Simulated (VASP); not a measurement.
# SbRu (P1) in VASP: notebook

Runs on SbRu. Level: PBE. Tasks: single point.

Program: VASP 6.6.1. These are calculated values, not measurements. Logs are shortened: lines on timing, memory, paths and dates and some standing lists are left out, and cuts for length are marked.

### 1 The cell of the first run

The typed cell holds 8 atoms: a = 6.054 Å, b = 3.853 Å, c = 6.617 Å, α = 88.77°, β = 91.75°, γ = 89.06°.

### 2 Single point, PBE

File INCAR:

```
PREC = Accurate ; ENCUT = 400
EDIFF = 1E-6 ; ISMEAR = -1
SIGMA = 0.1 ; LREAL = F
LASPH = T ; NELM = 120
ALGO = Normal ; ISIF = 2
LWAVE = F ; LCHARG = F
GGA = PE ; NBANDS = 48
GGA_COMPAT = F
```

File KPOINTS:

```
regular mesh
0
Gamma
  3 4 2
```

File POSCAR:

```
SbRu
1.0
    6.0531290000      0.0509720000     -0.0920950000
    0.0316590000      3.8528770000      0.0407420000
   -0.1016570000      0.0724060000      6.6155630000
Ru Sb
4 4
Direct
    0.0379330805      0.2458810298      0.2017389544
    0.5598854106      0.7246084948      0.7000402910
    0.5261345484      0.2071252909      0.2987956826
    0.0164401454      0.7538693900      0.7647291559
    0.1832601351      0.2992012243      0.5272401284
    0.2885104907      0.7411054474      0.0533645066
    0.7191632805      0.1637398274      0.9078169544
    0.7663750597      0.7114534573      0.4437569825
```

Potentials or basis: VASP PAW PBE potentials, release 64 (Ru_pv, Sb).

Launch:

```
> cat potpaw_PBE.64/Ru_pv/POTCAR potpaw_PBE.64/Sb/POTCAR > POTCAR
> mpirun -np 1 vasp_std > vasp.out
```

OUTCAR:

```text
PREC = Accurate
   ENCUT = 400
   EDIFF = 1E-6
   ISMEAR = -1
   LREAL = F
   LASPH = T
   NELM = 120
   ISIF = 2
   GGA = PE

 ion  position               nearest neighbor table
   1  0.038  0.246  0.202-   5 2.32   6 2.65   6 2.67   7 2.72   8 2.94   3 3.01   8 3.10   3 3.19

   2  0.560  0.725  0.700-   8 2.14   7 2.40   7 2.69   4 2.79   6 2.90   5 3.04   3 3.21   5 3.31
                             4 3.33   3 3.36
   3  0.526  0.207  0.299-   8 2.54   8 2.63   5 2.63   6 2.83   7 2.88   6 2.93   1 3.01   1 3.19
                             2 3.21   2 3.36
   4  0.016  0.754  0.765-   6 2.48   8 2.58   7 2.59   5 2.59   2 2.79   5 2.82   7 3.07   2 3.33

   5  0.183  0.299  0.527-   1 2.32   4 2.59   3 2.63   4 2.82   8 2.99   2 3.04   2 3.31   8 3.46
                             6 3.61
   6  0.289  0.741  0.053-   4 2.48   1 2.65   1 2.67   3 2.83   2 2.90   3 2.93   7 3.26   7 3.57
                             5 3.61
   7  0.719  0.164  0.908-   2 2.40   4 2.59   2 2.69   1 2.72   3 2.88   4 3.07   6 3.26   6 3.57
                             8 3.58   8 3.71
   8  0.766  0.711  0.444-   2 2.14   3 2.54   4 2.58   3 2.63   1 2.94   5 2.99   1 3.10   5 3.46
                             7 3.58   7 3.71

  LATTYP: Found a triclinic cell.
 ALAT       =     7.7278161600
 B/A-ratio  =     1.1780229374
 C/A-ratio  =     0.4986172532
 COS(alpha) =     0.0045901042
 COS(beta)  =     0.5169295216
 COS(gamma) =     0.6419735753

  Lattice vectors:

 A1 = (   0.0699980000,  -3.9252830000,  -6.6563050000)
 A2 = (   6.1547860000,  -0.0214340000,  -6.7076580000)
 A3 = (  -0.0316590000,  -3.8528770000,  -0.0407420000)

Analysis of symmetry for initial positions (statically):
=====================================================================
 Subroutine PRICEL returns:
 Original cell was already a primitive cell.

 Routine SETGRP: Setting up the symmetry group for a
 triclinic supercell.

 Subroutine GETGRP returns: Found  1 space group operations
 (whereof  1 operations were pure point group operations)
 out of a pool of  2 trial point group operations.

The static configuration has the point symmetry C_1 .

Analysis of symmetry for dynamics (positions and initial velocities):
=====================================================================
 Subroutine PRICEL returns:
 Original cell was already a primitive cell.

 Routine SETGRP: Setting up the symmetry group for a
 triclinic supercell.

 Subroutine GETGRP returns: Found  1 space group operations
 (whereof  1 operations were pure point group operations)
 out of a pool of  2 trial point group operations.

The dynamic configuration has the point symmetry C_1 .

 Subroutine INISYM returns: Found  1 space group operations
 (whereof  1 operations are pure point group operations),
 and found     1 'primitive' translations

----------------------------------------------------------------------------------------

                                     Primitive cell

  volume of cell :     154.2229

  direct lattice vectors                    reciprocal lattice vectors
     6.053129000  0.050972000 -0.092095000     0.165254342 -0.001384904  0.002554512
     0.031659000  3.852877000  0.040742000    -0.002229739  0.259595036 -0.002875478
    -0.101657000  0.072406000  6.615563000     0.002314231 -0.001617997  0.151211985

  length of vectors
     6.054044130  3.853222467  6.616740178     0.165279887  0.259620536  0.151238348

  position of ions in fractional coordinates (direct lattice)
     0.037933080  0.245881030  0.201738954
     0.559885411  0.724608495  0.700040291
     0.526134548  0.207125291  0.298795683
     0.016440145  0.753869390  0.764729156
     0.183260135  0.299201224  0.527240128
     0.288510491  0.741105447  0.053364507
     0.719163280  0.163739827  0.907816954
     0.766375060  0.711453457  0.443756982

  ion indices of the primitive-cell ions
   primitive index   ion index
                 1           1
                 2           2
                 3           3
                 4           4
                 5           5
                 6           6
                 7           7
                 8           8

----------------------------------------------------------------------------------------

 KPOINTS: regular mesh

Automatic generation of k-mesh.
 Grid dimensions read from file:
 generate k-points for:    3    4    2

 Generating k-lattice:

  Cartesian coordinates                     Fractional coordinates (reciprocal lattice)
     0.055084781 -0.000461635  0.000851504     0.333333333 -0.000000000 -0.000000000
    -0.000557435  0.064898759 -0.000718870    -0.000000000  0.250000000 -0.000000000
     0.001157116 -0.000808999  0.075605992     0.000000000 -0.000000000  0.500000000

  Length of vectors
     0.055093296  0.064905134  0.075619174

  Shift w.r.t. Gamma in fractional coordinates (k-lattice)
     0.000000000  0.000000000  0.000000000

 Subroutine IBZKPT returns following result:
 ===========================================

 Found     14 irreducible k-points:

 Following reciprocal coordinates:
            Coordinates               Weight
  0.000000  0.000000  0.000000      1.000000
  0.333333 -0.000000  0.000000      2.000000
  0.000000  0.250000 -0.000000      2.000000
  0.333333  0.250000  0.000000      2.000000
 -0.333333  0.250000  0.000000      2.000000
  0.000000  0.500000 -0.000000      1.000000
  0.333333  0.500000 -0.000000      2.000000
 -0.000000 -0.000000  0.500000      1.000000
  0.333333 -0.000000  0.500000      2.000000
 -0.000000  0.250000  0.500000      2.000000
  0.333333  0.250000  0.500000      2.000000
 -0.333333  0.250000  0.500000      2.000000
 -0.000000  0.500000  0.500000      1.000000
  0.333333  0.500000  0.500000      2.000000
   k-points           NKPTS =     14   k-points in BZ     NKDIM =     14   number of bands    NBANDS=     48
   number of dos      NEDOS =    301   number of ions     NIONS =      8
   total plane-waves  NPLWV =  53760
   dimension x,y,z NGX =    40 NGY =   28 NGZ =   48
   dimension x,y,z NGXF=    80 NGYF=   56 NGZF=   96
   ions per type =               4   4
   NGX,Y,Z   is equivalent  to a cutoff of  10.98, 12.08, 12.06 a.u.
   NGXF,Y,Z  is equivalent  to a cutoff of  21.97, 24.16, 24.12 a.u.
 SYSTEM =  unknown system
   PREC   = accura    normal or accurate (medium, high low for compatibility)
   ISTART =      0    job   : 0-new  1-cont  2-samecut
   ICHARG =      2    charge: 1-file 2-atom 10-const
   ISPIN  =      1    spin polarized calculation?
   LNONCOLLINEAR =      F non collinear calculations
   LSORBIT =      F    spin-orbit coupling
   LASPH  =      T    aspherical Exc in radial PAW
   ENCUT  =  400.0 eV  29.40 Ry    5.42 a.u.   9.87  6.28 10.79*2*pi/ulx,y,z
   NELM   =    120;   NELMIN=  2; NELMDL= -5     # of ELM steps
   EDIFF  = 0.1E-05   stopping-criterion for ELM
   LREAL  =      F    real-space projection
   EDIFFG = 0.1E-04   stopping-criterion for IOM
   NSW    =      0    number of steps for IOM
   IBRION =     -1    ionic relax: 0-MD 1-quasi-New 2-CG
   NFREE  =      0    steps in history (QN), initial steepest desc. (CG)
   ISIF   =      2    stress and relaxation
   ISYM   =      2    0-nonsym 1-usesym 2-fastsym
   POTIM  = 0.5000    time-step for ionic-motion
   TEBEG  =    0.0;   TEEND  =   0.0 temperature during run
   PSTRESS=    0.0 pullay stress
   NELECT =      76.0000    total number of electrons
   NUPDOWN=      -1.0000    fix difference up-down
   EMIN   =  10.00;   EMAX   =-10.00  energy-range for DOS
   EFERMI =   0.00;   METHOD = LEGACY
   ISMEAR =    -1;   SIGMA  =   0.10  broadening in eV -4-tet -1-fermi 0-gaus
   EFERMI_NEDOS =   21; number of points for ismear=-14 and -15
   IALGO  =     38    algorithm
   IMIX   =      4    mixing-type and parameters
     AMIX     =   0.40;   BMIX     =  1.00
     AMIX_MAG =   1.60;   BMIX_MAG =  1.00
  volume/ion in A,a.u.               =      19.28       130.09
  Fermi-wavevector in a.u.,A,eV,Ry     =   1.293093  2.443591 22.750159  1.672089
  Thomas-Fermi vector in A             =   2.424760
   LORBIT       =      0    0 simple, 1 ext, 2 COOP (PROOUT), +10 PAW based schemes
   GGA     = PE    functional components
   LHFCALC =     F    Hartree Fock is set to
   AEXX    =    0.0000 exact exchange contribution
   IVDW    =     0    specifies the selected vdW correction
   LEPSILON=     F    determine dielectric tensor
   LRPA    =     F    only Hartree local field effects (RPA)
 non-spin polarized calculation
  energy-cutoff  :      400.00
  volume of cell :      154.22
 maximum number of plane-waves:      2820
   NGX = 19   NGY = 13   NGZ = 21

 number of electron      75.9999996 magnetization

 Free energy of the ion-electron system (eV)
  ---------------------------------------------------
  ext. energy  EPLUGINS =         0.00000000
  ---------------------------------------------------
  free energy    TOTEN  =       -50.39175202 eV

  energy without entropy =      -50.20397923  energy(sigma->0) =      -50.29786563

 E-fermi :  10.0705     XC(G=0): -11.6850

 val. band max:       10.0664557302   @ k =   0.3333   0.2500   0.5000
 cond. band min:      10.2147870566   @ k =  -0.3333   0.2500   0.5000
 fundamental gap:      0.1483313264
 Fermi energy:        10.0704536512

 k-point     1 :       0.0000    0.0000    0.0000
  band No.  band energies     occupation
      1     -32.2952      2.00000
      2     -32.1467      2.00000
      3     -32.1388      2.00000
      4     -32.0583      2.00000
      5     -32.0352      2.00000
      6     -31.9271      2.00000
[... 40 lines left out ...]
     47      14.8549      0.00000
     48      15.3587      0.00000

 k-point     2 :       0.3333   -0.0000    0.0000
  band No.  band energies     occupation
      1     -32.2856      2.00000
      2     -32.1452      2.00000
      3     -32.1306      2.00000
      4     -32.0512      2.00000
      5     -32.0299      2.00000
      6     -31.9391      2.00000
[... 604 lines left out ...]
 k-point    14 :       0.3333    0.5000    0.5000
  band No.  band energies     occupation
      1     -32.2842      2.00000
      2     -32.1430      2.00000
      3     -32.1300      2.00000
      4     -32.0507      2.00000
      5     -32.0307      2.00000
      6     -31.9424      2.00000
[... 40 lines left out ...]
     47      13.9003      0.00000
     48      14.1024      0.00000

------------------------ aborting loop because EDIFF is reached ----------------------------------------

  FORCE on cell =-STRESS in cart. coord.  units (eV):
  Direction    XX          YY          ZZ          XY          YZ          ZX
  --------------------------------------------------------------------------------------
  -------------------------------------------------------------------------------------
  Total       10.0170658      1.5733816     23.0942883     -1.4484175      4.2301852     -2.0649589
  in kB      104.0644271     16.3454110    239.9199463    -15.0471945     43.9461822    -21.4522666
  external PRESSURE =     120.1099281 kB  Pullay stress =       0.0000000 kB

 VOLUME and BASIS-vectors are now :
 -----------------------------------------------------------------------------
  energy-cutoff  :      400.00
  volume of cell :      154.22
      direct lattice vectors                 reciprocal lattice vectors
     6.053129000  0.050972000 -0.092095000     0.165254342 -0.001384904  0.002554512
     0.031659000  3.852877000  0.040742000    -0.002229739  0.259595036 -0.002875478
    -0.101657000  0.072406000  6.615563000     0.002314231 -0.001617997  0.151211985

 POSITION                                       TOTAL-FORCE (eV/Angst)
 -----------------------------------------------------------------------------------
      0.21689      0.96389      1.34114        -1.925008     -0.560069     -3.614543
      3.34084      2.87105      4.60912        -8.487865     -1.664582      6.288647
      3.16094      0.84648      1.93669        -0.454782      0.634029     -1.258951
      0.04564      2.96078      5.08831         1.060917      0.061003     -0.157621
      1.06517      1.20030      3.48330         2.372619     -0.938993      4.566872
      1.76443      2.87396      0.35666         1.228946     -0.125024      1.433491
      4.26609      0.73326      5.94616         0.461568      2.948610      1.678969
      4.61638      2.81234      2.89411         5.743605     -0.354973     -8.936864
 -----------------------------------------------------------------------------------
    total drift:                               -0.000509     -0.000159     -0.000618

  FREE ENERGIE OF THE ION-ELECTRON SYSTEM (eV)
  ---------------------------------------------------
  free  energy   TOTEN  =       -50.3917520210 eV

  energy  without entropy=      -50.2039792342  energy(sigma->0) =      -50.29786563
```

It took 2 min on 1 thread of Intel Xeon 8481C, shared host; peak memory 0.24 GiB.

What came out:

```
Free energy            : -50.3918 eV
Pressure               : 12.0 GPa
Largest force          : 10.694 eV/Å
Band gap on the k mesh : zero (bands 38 and 39 overlap by 0.35 eV)
```

Forces on the atoms (eV/Å):
```
Ru  -1.925 -0.560 -3.615
Ru  -8.488 -1.665  6.289
Ru  -0.455  0.634 -1.259
Ru   1.061  0.061 -0.158
Sb   2.373 -0.939  4.567
Sb   1.229 -0.125  1.433
Sb   0.462  2.949  1.679
Sb   5.744 -0.355 -8.937
```

Caveat: the k points lie up to 0.48 Å⁻¹ apart; spin-orbit coupling is left out, which moves the levels of the heavy elements; forces of over 1 eV/Å act on the atoms, so gaps and moduli don't describe the material at rest.

[end of part 1 of 2]

The gap in the log of VASP goes by the Fermi energy; the results here count the filled bands.